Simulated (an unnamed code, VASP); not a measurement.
Two plane-wave programs on GdSeCl

```
CELL_PARAMETERS angstrom
3.94781 0.00000 0.00000
-1.97390 3.41890 0.00000
0.00000 0.00000 32.00000
ATOMIC_POSITIONS crystal
Gd 0.00000 0.00000 0.50222
Se 0.33333 0.66667 0.55208
Cl 0.33333 0.66667 0.44571
```

The cell was built by a generator and needn't be a form met in nature.

Alike in both runs: functional PBE; dispersion D3(BJ); k mesh 9 × 9 × 1; occupations gaussian, width 0.02 eV; collinear spin; Hubbard terms Gd f U = 6.0 eV.

The unnamed code relaxed the structure, and its values are those at the end. VASP's run is a single point on that final structure, the one shown.

```csv
,VASP,unnamed code
version,VASP 6.6.1,unnamed code
potentials or method,"VASP PAW PBE potentials, release 64 (Gd, Se, Cl)","scalar-relativistic, plane waves, PAW"
plane-wave cutoff (eV),520,420
valence electrons in the cell,31,41
```

|  | VASP | unnamed code | unnamed code less VASP |
| --- | --- | --- | --- |
| gap on the k mesh at the Fermi level (eV) | 2.20 | 2.18 | -0.018 |
| least direct gap on the mesh (eV) | 2.27 | 2.24 | -0.033 |
| rms of the force components (eV/Å) | 0.011 | 0.000 | -0.0106 |
| net moment per atom (μB) | 2.33 | 2.33 | 0.000 |
| size of the moment on the site where the two differ most (μB) | 6.88 | 7.01 | +0.127 |

Site moments also hang on the region over which each program counts them. The programs project onto different local orbitals, so the same U acts differently. The two sets of potentials don't hold the same shells in valence. The unnamed code warned: «xc_potential_rough_in_thin_density».

Caveats: spin-orbit coupling is left out, which moves the levels of the heavy elements. The state reached can hang on the start; a lower one may exist.

Cost of the runs:

- unnamed code: 48 s of wall time on 4 threads of an Arm Neoverse V1, started by `dft run input.yaml --threads 4 --pin off --max-ram 7168MiB --backend cpu --events-out ev --progress --plain --runs-dir out`.

Each run was timed once on a shared host, so it is rough. The unnamed code's time covers its whole relaxation, of 4 steps. The unnamed code was a development build.
